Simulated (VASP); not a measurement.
Given:

```xyz
6
Lattice="4.6159 0.0000 0.0000 -2.3080 3.9975 0.0000 0.0000 0.0000 10.4526" Properties=species:S:1:pos:R:3 pbc="T T T"
Cd    -1.1392     1.9732     6.9684
Cd     1.1687     2.0243     0.0000
Cd     2.2785     0.0000     3.4842
Te    -1.1474     1.9874     1.7421
Te     1.1605     2.0101     5.2263
Te     2.2948     0.0000     8.7105
```

Level of theory: PBE GGA, VASP's PBE PAW potentials (set 64) (plane waves; VASP). Run with 400 eV cut-off, 5×5×2 Γ-centred mesh, Gaussian smearing of 0.050 eV, potentials Cd Te.

**Question.** What does the run give for the energy per atom (σ→0)?

**Answer.** 
```
Property                       Result
---------------------  --------------
energy per atom (σ→0)  -2.291 eV/atom
```

The absolute energy has meaning only against runs of the same code, potentials and settings.

The structure comes from a computed database's CdTe entry (P3_121); how it stands against other phases isn't given here. It was relaxed first.
